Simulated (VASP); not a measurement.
# BaNi2P2 with PBEsol + U: from relaxation to properties, part 3 of 13

Aim: relax BaNi2P2, then compute properties on the relaxed cell. Left out of this account: 1 further run (bands with PBEsol + U: it shows nothing beyond the runs told). The start is a computed cell from the Materials Project.

VASP 6.6.1, plane waves and PAW; the level of theory is named at each step.

Still holding for the runs below: A U on the itinerant d states of such a compound is hard to justify; it moves the bands at the Fermi level.

So far. Step 2 (Magnetic order: ferromagnetic): The moments fall under 0.1 μB, and the mesh shows no gap. Step 3 (Magnetic order: antiferromagnetic within the cell): The energy lies +0.0 meV an atom from the first pattern, a difference of sampling, since both runs hold the same state. The moments fall under 0.1 μB, and the mesh shows no gap.

## (4) Magnetic order: antiferromagnetic, q = (0, 0, 1/2)

Level of this step: PBEsol, DFT+U (Ni d 3 eV), spin-polarised from an antiferromagnetic start; plane waves and PAW (Ba_sv, Ni, P) (VASP).

System of this step: BaNi2P2. The structure is tetragonal, space group I4/mmm (No. 139). Conventional cell: a = 3.909 Å, b = 3.909 Å, c = 12.082 Å, α = 90.00°, β = 90.00°, γ = 90.00°. Ba has 10 P at 3.38 to 4.10 Å and 8 Ni at 3.60 Å and 4 Ba at 3.91 Å nearest. Nearest to Ni lie 4 P at 2.23 Å and 4 Ni at 2.76 Å and 4 Ba at 3.60 Å. Nearest to P lie 4 Ni at 2.23 Å and 5 Ba at 3.38 to 4.10 Å and 9 P at 3.51 to 3.91 Å. Farther neighbours are not listed.

Next, a pattern with opposite moments, which needs a doubled cell; q is given in the reciprocal vectors of the primitive cell.

The input, INCAR:

```
SYSTEM = BaNi2P2
PREC = Accurate
ENCUT = 400
EDIFF = 1E-06
NELM = 100
ISMEAR = 0
SIGMA = 0.05
LREAL = .FALSE.
ALGO = Normal
GGA = PS
NBANDS = 55
ISPIN = 2
MAGMOM = 0 0 1 -1 1 -1 0 0 0 0
LDAU = .TRUE.
LDAUTYPE = 2
LDAUL = -1 2 -1
LDAUU = 0 3 0
LDAUJ = 0 0 0
LDAUPRINT = 1
LASPH = .TRUE.
LMAXMIX = 4
LORBIT = 11
LWAVE = .FALSE.
LCHARG = .FALSE.
KPAR = 8
ISIF = 2
```

The input, POSCAR:

```
BaNi2P2
1.0
   -3.9094938842      0.0000000000      0.0000000000
    0.0000000000      3.9094938842      0.0000000000
    3.9094938842     -3.9094938842    -12.0822603120
Ba Ni P
2 4 4
Direct
    0.0000000000      0.0000000000      0.0000000000
    0.0000000000      0.0000000000      0.5000000000
    0.7500000000      0.2500000000      0.2500000000
    0.7500000000      0.2500000000      0.7500000000
    0.2500000000      0.7500000000      0.2500000000
    0.2500000000      0.7500000000      0.7500000000
    0.3392298700      0.3392298700      0.3392298700
    0.3392298700      0.3392298700      0.8392298700
    0.6607701300      0.6607701300      0.1607701300
    0.6607701300      0.6607701300      0.6607701300
```

The input, KPOINTS:

```
Automatic mesh
0
Gamma
6 6 6
0 0 0
```

PAW data sets: Ba_sv, Ni and P (PBE family, release 64).

The run is started by

```bash
$ mpirun -np 8 vasp_std
```

The log of the run:

```text
[banner, memory and clock lines left out]
running    8 mpi-ranks, on    1 nodes
 distrk:  each k-point on    1 cores,    8 groups
 distr:  one band on    1 cores,    1 groups

 POSCAR found type information on POSCAR BaNiP
 POSCAR found :  3 types and      10 ions
 [... a notice as in an earlier step ...]

 [... a notice as in an earlier step ...]

 LDA part: xc-table for (Slater+PW92), standard interpolation
 POSCAR, INCAR and KPOINTS ok, starting setup
 FFT: planning ... GRIDC
 FFT: planning ... GRID_SOFT
 FFT: planning ... GRID
 WAVECAR not read
 entering main loop
       N       E                     dE             d eps       ncg     rms          rms(c)
DAV:   1     0.606682441523E+03    0.60668E+03   -0.28666E+04  8800   0.125E+03
DAV:   2     0.150724231024E+02   -0.59161E+03   -0.55730E+03  8975   0.324E+02
DAV:   3    -0.546262314319E+02   -0.69699E+02   -0.66706E+02 10749   0.130E+02
DAV:   4    -0.580487047127E+02   -0.34225E+01   -0.33741E+01 11869   0.263E+01
DAV:   5    -0.582241733656E+02   -0.17547E+00   -0.17523E+00 13387   0.538E+00    0.302E+01
DAV:   6    -0.726387485848E+02   -0.14415E+02   -0.16775E+02 11292   0.147E+02    0.472E+01
DAV:   7    -0.541112348689E+02    0.18528E+02   -0.41632E+01 11293   0.804E+01    0.156E+01
DAV:   8    -0.524327258996E+02    0.16785E+01   -0.14103E+01 12999   0.394E+01    0.693E+00
DAV:   9    -0.526257286682E+02   -0.19300E+00   -0.31144E+00 11755   0.840E+00    0.361E+00
DAV:  10    -0.526323115356E+02   -0.65829E-02   -0.29657E-01 11994   0.515E+00    0.194E+00
DAV:  11    -0.526980766101E+02   -0.65765E-01   -0.87747E-02 12645   0.246E+00    0.113E+00
DAV:  12    -0.527342289698E+02   -0.36152E-01   -0.46886E-02 11029   0.153E+00    0.544E-01
DAV:  13    -0.527382435138E+02   -0.40145E-02   -0.79270E-03 11872   0.506E-01    0.411E-01
DAV:  14    -0.527383849838E+02   -0.14147E-03   -0.11025E-03 12798   0.278E-01    0.300E-01
DAV:  15    -0.527389893302E+02   -0.60435E-03   -0.92899E-04 14152   0.399E-01    0.170E-01
DAV:  16    -0.527394036288E+02   -0.41430E-03   -0.72539E-04 13529   0.299E-01    0.900E-02
DAV:  17    -0.527396112405E+02   -0.20761E-03   -0.41665E-04 14326   0.273E-01    0.528E-02
DAV:  18    -0.527396954858E+02   -0.84245E-04   -0.63147E-04 14543   0.296E-01    0.388E-02
DAV:  19    -0.527397106932E+02   -0.15207E-04   -0.34866E-04 13090   0.149E-01    0.333E-02
DAV:  20    -0.527397124811E+02   -0.17879E-05   -0.60095E-05 12737   0.681E-02    0.195E-02
DAV:  21    -0.527397208455E+02   -0.83644E-05   -0.60350E-05 11786   0.965E-02    0.821E-03
DAV:  22    -0.527397214827E+02   -0.63720E-06   -0.12736E-05 10858   0.286E-02    0.467E-03
DAV:  23    -0.527397211706E+02    0.31211E-06   -0.13187E-06  5840   0.110E-02
   1 F= -.52739721E+02 E0= -.52735362E+02  d E =-.871777E-02  mag=    -0.0000
```

Run time: 2.8 min. Hardware: 8 MPI ranks of AMD EPYC 7R43, shared host; peak memory 4.4 GiB.

From OUTCAR (step 4):

```text
  LATTYP: Found a simple tetragonal cell.
 ALAT       =     3.9094938842
 C/A-ratio  =     3.0904921890

The static configuration has the point symmetry D_4h.

 Found     40 irreducible k-points:

   k-points           NKPTS =     40   k-points in BZ     NKDIM =     40   number of bands    NBANDS=     55

   dimension x,y,z NGX =    28 NGY =   28 NGZ =   90
   dimension x,y,z NGXF=    56 NGYF=   56 NGZF=  180

   ENCUT  =  400.0 eV  29.40 Ry    5.42 a.u.   6.38  6.38 21.67*2*pi/ulx,y,z

   NELECT =      80.0000    total number of electrons

atom =   3  type =  2  l = 2

 onsite density matrix

spin component  1

  0.9038  0.0000 -0.0000 -0.0000 -0.0000
  0.0000  0.8560 -0.0000  0.0000 -0.0000
 -0.0000 -0.0000  0.8793  0.0000 -0.0000
 -0.0000  0.0000  0.0000  0.8560  0.0000
 -0.0000 -0.0000 -0.0000  0.0000  0.8158

spin component  2

 occupancies and eigenvectors

  o =  0.8158  v =  0.0000  0.0000 -0.0000 -0.0000  1.0000  0.0000  0.0000  0.0000  0.0000  0.0000      0.0000  0.0000  0.0000  0.0000  0.0000  0.0000  0.0000  0.0000  0.0000  0.0000
  o =  0.8158  v =  0.0000  0.0000  0.0000  0.0000  0.0000  0.0000  0.0000 -0.0000  0.0000  1.0000      0.0000  0.0000  0.0000  0.0000  0.0000  0.0000  0.0000  0.0000  0.0000  0.0000
  o =  0.8560  v =  0.0000  0.2055  0.0000  0.9787 -0.0000  0.0000  0.0000  0.0000  0.0000  0.0000      0.0000  0.0000  0.0000  0.0000  0.0000  0.0000  0.0000  0.0000  0.0000  0.0000
  o =  0.8560  v =  0.0000 -0.9787 -0.0000  0.2055  0.0000  0.0000  0.0000  0.0000  0.0000  0.0000      0.0000  0.0000  0.0000  0.0000  0.0000  0.0000  0.0000  0.0000  0.0000  0.0000
  o =  0.8560  v =  0.0000  0.0000  0.0000  0.0000  0.0000  0.0000 -0.6666 -0.0000 -0.7454  0.0000      0.0000  0.0000  0.0000  0.0000  0.0000  0.0000  0.0000  0.0000  0.0000  0.0000
  o =  0.8560  v =  0.0000  0.0000  0.0000  0.0000  0.0000  0.0000 -0.7454  0.0000  0.6666  0.0000      0.0000  0.0000  0.0000  0.0000  0.0000  0.0000  0.0000  0.0000  0.0000  0.0000
  o =  0.8793  v =  0.0000 -0.0000  1.0000 -0.0000  0.0000  0.0000  0.0000  0.0000  0.0000  0.0000      0.0000  0.0000  0.0000  0.0000  0.0000  0.0000  0.0000  0.0000  0.0000  0.0000
  o =  0.8793  v =  0.0000  0.0000  0.0000  0.0000  0.0000  0.0000  0.0000 -1.0000  0.0000 -0.0000      0.0000  0.0000  0.0000  0.0000  0.0000  0.0000  0.0000  0.0000  0.0000  0.0000
  o =  0.9038  v =  1.0000  0.0000  0.0000  0.0000  0.0000  0.0000  0.0000  0.0000  0.0000  0.0000      0.0000  0.0000  0.0000  0.0000  0.0000  0.0000  0.0000  0.0000  0.0000  0.0000
  o =  0.9038  v =  0.0000  0.0000  0.0000  0.0000  0.0000  1.0000  0.0000  0.0000  0.0000  0.0000      0.0000  0.0000  0.0000  0.0000  0.0000  0.0000  0.0000  0.0000  0.0000  0.0000

atom =   4  type =  2  l = 2

 onsite density matrix

spin component  1

  0.9038  0.0000  0.0000 -0.0000 -0.0000
  0.0000  0.8560 -0.0000  0.0000 -0.0000
  0.0000 -0.0000  0.8793  0.0000 -0.0000
 -0.0000  0.0000  0.0000  0.8560  0.0000
 -0.0000 -0.0000 -0.0000  0.0000  0.8158

spin component  2

 occupancies and eigenvectors

  o =  0.8158  v =  0.0000  0.0000  0.0000  0.0000  0.0000  0.0000  0.0000  0.0000 -0.0000  1.0000      0.0000  0.0000  0.0000  0.0000  0.0000  0.0000  0.0000  0.0000  0.0000  0.0000
  o =  0.8158  v =  0.0000 -0.0000 -0.0000  0.0000  1.0000  0.0000  0.0000  0.0000  0.0000  0.0000      0.0000  0.0000  0.0000  0.0000  0.0000  0.0000  0.0000  0.0000  0.0000  0.0000
  o =  0.8560  v =  0.0000  0.0000  0.0000  0.0000  0.0000  0.0000  0.1003  0.0000  0.9950 -0.0000      0.0000  0.0000  0.0000  0.0000  0.0000  0.0000  0.0000  0.0000  0.0000  0.0000
  o =  0.8560  v =  0.0000  0.0000  0.0000  0.0000  0.0000  0.0000 -0.9950  0.0000  0.1003  0.0000      0.0000  0.0000  0.0000  0.0000  0.0000  0.0000  0.0000  0.0000  0.0000  0.0000
  o =  0.8560  v =  0.0000  0.9305 -0.0000 -0.3662  0.0000  0.0000  0.0000  0.0000  0.0000  0.0000      0.0000  0.0000  0.0000  0.0000  0.0000  0.0000  0.0000  0.0000  0.0000  0.0000
  o =  0.8560  v =  0.0000  0.3662  0.0000  0.9305  0.0000  0.0000  0.0000  0.0000  0.0000  0.0000      0.0000  0.0000  0.0000  0.0000  0.0000  0.0000  0.0000  0.0000  0.0000  0.0000
  o =  0.8793  v =  0.0000  0.0000  0.0000  0.0000  0.0000  0.0000 -0.0000 -1.0000  0.0000  0.0000      0.0000  0.0000  0.0000  0.0000  0.0000  0.0000  0.0000  0.0000  0.0000  0.0000
  o =  0.8793  v =  0.0000 -0.0000 -1.0000  0.0000 -0.0000  0.0000  0.0000  0.0000  0.0000  0.0000      0.0000  0.0000  0.0000  0.0000  0.0000  0.0000  0.0000  0.0000  0.0000  0.0000
  o =  0.9038  v =  0.0000  0.0000  0.0000  0.0000  0.0000  1.0000  0.0000  0.0000  0.0000  0.0000      0.0000  0.0000  0.0000  0.0000  0.0000  0.0000  0.0000  0.0000  0.0000  0.0000
  o =  0.9038  v =  1.0000  0.0000  0.0000  0.0000  0.0000  0.0000  0.0000  0.0000  0.0000  0.0000      0.0000  0.0000  0.0000  0.0000  0.0000  0.0000  0.0000  0.0000  0.0000  0.0000

atom =   5  type =  2  l = 2

 onsite density matrix

spin component  1

  0.9038  0.0000  0.0000 -0.0000  0.0000
  0.0000  0.8560  0.0000 -0.0000  0.0000
  0.0000  0.0000  0.8793  0.0000  0.0000
 -0.0000 -0.0000  0.0000  0.8560  0.0000
  0.0000  0.0000  0.0000  0.0000  0.8158

spin component  2

 occupancies and eigenvectors

[...]
o =  0.8560  v =  0.0000  0.0000  0.0000  0.0000  0.0000  0.0000 -0.7591  0.0000  0.6509 -0.0000      0.0000  0.0000  0.0000  0.0000  0.0000  0.0000  0.0000  0.0000  0.0000  0.0000
  o =  0.8560  v =  0.0000  0.5480  0.0000 -0.8365 -0.0000  0.0000  0.0000  0.0000  0.0000  0.0000      0.0000  0.0000  0.0000  0.0000  0.0000  0.0000  0.0000  0.0000  0.0000  0.0000
  o =  0.8560  v =  0.0000  0.8365 -0.0000  0.5480 -0.0000  0.0000  0.0000  0.0000  0.0000  0.0000      0.0000  0.0000  0.0000  0.0000  0.0000  0.0000  0.0000  0.0000  0.0000  0.0000
  o =  0.8793  v =  0.0000  0.0000  0.0000  0.0000  0.0000  0.0000 -0.0000 -1.0000  0.0000  0.0000      0.0000  0.0000  0.0000  0.0000  0.0000  0.0000  0.0000  0.0000  0.0000  0.0000
  o =  0.8793  v =  0.0000  0.0000 -1.0000 -0.0000 -0.0000  0.0000  0.0000  0.0000  0.0000  0.0000      0.0000  0.0000  0.0000  0.0000  0.0000  0.0000  0.0000  0.0000  0.0000  0.0000
  o =  0.9038  v =  0.0000  0.0000  0.0000  0.0000  0.0000  1.0000  0.0000  0.0000  0.0000  0.0000      0.0000  0.0000  0.0000  0.0000  0.0000  0.0000  0.0000  0.0000  0.0000  0.0000
  o =  0.9038  v =  1.0000  0.0000  0.0000  0.0000  0.0000  0.0000  0.0000  0.0000  0.0000  0.0000      0.0000  0.0000  0.0000  0.0000  0.0000  0.0000  0.0000  0.0000  0.0000  0.0000

 E-fermi :   6.1215

 spin component 1
 k-point     1 :       0.0000    0.0000    0.0000
  band No.  band energies     occupation
    ...
     35       4.7510      1.00000
     36       4.9549      1.00000
     37       4.9549      1.00000
     38       5.5434      1.00000
     39       5.7126      1.00000
     40       6.5728      0.00000
     41       6.7943      0.00000
     42       7.7956      0.00000
     43       7.7956      0.00000
     44       8.0574      0.00000
    ...

 k-point     2 :       0.1667    0.0000    0.0000
  band No.  band energies     occupation
    ...
     34       4.3580      1.00000
     35       4.4669      1.00000
     36       5.2149      1.00000
     37       5.3280      1.00000
     38       5.4627      1.00000
     39       6.2904      0.00000
     40       6.3544      0.00000
     41       7.1788      0.00000
     42       7.5451      0.00000
     43       7.7222      0.00000
    ...

 k-point     3 :       0.3333    0.0000    0.0000
  band No.  band energies     occupation
    ...
     35       4.5365      1.00000
     36       4.7403      1.00000
     37       5.9423      1.00000
     38       6.0737      0.91191
     39       6.0815      0.87107
     40       6.4646      0.00000
     41       7.0509      0.00000
     42       7.1984      0.00000
     43       7.4286      0.00000
     44       7.5048      0.00000
    ...

 k-point     4 :       0.5000    0.0000    0.0000
  band No.  band energies     occupation
    ...
     32       3.5981      1.00000
     33       4.1854      1.00000
     34       4.1854      1.00000
     35       4.2259      1.00000
     36       4.2259      1.00000
     37       6.4316      0.00000
     38       6.4316      0.00000
     39       6.4964      0.00000
     40       6.4964      0.00000
     41       6.7631      0.00000
    ...

  Total       -5.2237879     -5.2237879     -6.2370898      0.0000000      0.0000000      0.0000000
  in kB      -45.3217687    -45.3217687    -54.1132119      0.0000000      0.0000000      0.0000000
  external PRESSURE =     -48.2522498 kB  Pullay stress =       0.0000000 kB

  energy-cutoff  :      400.00
  volume of cell :      184.67
      direct lattice vectors                 reciprocal lattice vectors
    -3.909493884  0.000000000  0.000000000    -0.255787585  0.000000000 -0.082765970
     0.000000000  3.909493884  0.000000000     0.000000000  0.255787585 -0.082765970
     3.909493884 -3.909493884-12.082260312     0.000000000  0.000000000 -0.082765970

 POSITION                                       TOTAL-FORCE (eV/Angst)
 -----------------------------------------------------------------------------------
      0.00000      0.00000      0.00000        -0.000000      0.000000      0.000000
      1.95475     -1.95475     -6.04113        -0.000000      0.000000      0.000000
     -1.95475      0.00000     -3.02057        -0.000000      0.000000      0.000000
      0.00000     -1.95475     -9.06170        -0.000000      0.000000      0.000000
      0.00000      1.95475     -3.02057         0.000000     -0.000000      0.000000
      1.95475      0.00000     -9.06170         0.000000      0.000000      0.000000
      0.00000      0.00000     -4.09866        -0.000000      0.000000      0.429240
      1.95475     -1.95475    -10.13979        -0.000000      0.000000      0.429240
     -1.95475      1.95475     -1.94247         0.000000     -0.000000     -0.429240
      0.00000      0.00000     -7.98360         0.000000     -0.000000     -0.429240
 -----------------------------------------------------------------------------------
    total drift:                               -0.000000      0.000000     -0.000000

  FREE ENERGIE OF THE ION-ELECTRON SYSTEM (eV)
  ---------------------------------------------------
  free  energy   TOTEN  =       -52.7397211706 eV

  energy  without entropy=      -52.7310033999  energy(sigma->0) =      -52.73536229

 total charge
# of ion       s       p       d       tot
------------------------------------------
    1        2.004   5.579   0.361   7.943
    2        2.004   5.579   0.361   7.943
    3        0.477   0.550   8.588   9.616
    4        0.477   0.550   8.588   9.616
    5        0.477   0.550   8.588   9.616
    6        0.477   0.550   8.588   9.616
    7        1.031   1.428   0.000   2.458
    8        1.031   1.428   0.000   2.458
    9        1.031   1.428   0.000   2.458
   10        1.031   1.428   0.000   2.458
--------------------------------------------------
tot         10.040  19.069  35.074  64.183

 magnetization (x)
# of ion       s       p       d       tot
------------------------------------------
    1        0.000   0.000   0.000   0.000
    2        0.000   0.000   0.000   0.000
    3       -0.000  -0.000  -0.000  -0.000
    4        0.000   0.000   0.000   0.000
    5       -0.000  -0.000  -0.000  -0.000
    6        0.000   0.000   0.000   0.000
    7       -0.000  -0.000   0.000  -0.000
    8        0.000   0.000   0.000   0.000
    9       -0.000  -0.000   0.000  -0.000
   10        0.000   0.000   0.000   0.000
--------------------------------------------------
tot          0.000   0.000   0.000   0.000

[... 1 part as in an earlier step ...]

[... 6 further parts left out ...]
```

Numbers from this step:

```yaml
scf_cycles: 23
electrons: 80
bands: 55
irreducible_k_points: 40
free_energy_toten: -52.7397 eV
energy_at_zero_smearing: -52.7354 eV
fermi_energy: 6.122 eV
pressure: -4.825 GPa
```

The spin moment in the PAW sphere vanishes on all atoms.

Force by atom:

| atom | x (eV/Å) | y (eV/Å) | z (eV/Å) | size |
| --- | --- | --- | --- | --- |
| Ba1 | 0.000 | 0.000 | 0.000 | 0.000 |
| Ba2 | 0.000 | 0.000 | 0.000 | 0.000 |
| Ni3 | 0.000 | 0.000 | 0.000 | 0.000 |
| Ni4 | 0.000 | 0.000 | 0.000 | 0.000 |
| Ni5 | 0.000 | 0.000 | 0.000 | 0.000 |
| Ni6 | 0.000 | 0.000 | 0.000 | 0.000 |
| P7 | 0.000 | 0.000 | 0.429 | 0.429 |
| P8 | 0.000 | 0.000 | 0.429 | 0.429 |
| P9 | 0.000 | 0.000 | -0.429 | 0.429 |
| P10 | 0.000 | 0.000 | -0.429 | 0.429 |

The energy lies +0.2 meV an atom from the first pattern, a difference of sampling, since both runs hold the same state. The moments fall under 0.1 μB, and the mesh shows no gap.

[end of part 3 of 13]

[Lines on the potential files, build, host, timing and source positions are cut from VASP's logs without a mark.]

[Logs are printed without paths, hosts, clocks, repeated set-up lines and the standing remarks that a program may print on its own settings, such as how far it seeks lower states.]

[Hosts, paths, dates, database ids (printed as entryN), source tags and the programs' standing remarks are cut or masked in the printed files.]

[A measured line is paired with the nearest computed mode of its activity, which favours agreement.]

[In band tables of VASP the shares of atoms and orbitals are scaled to a sum of 1 inside the atoms' spheres.]
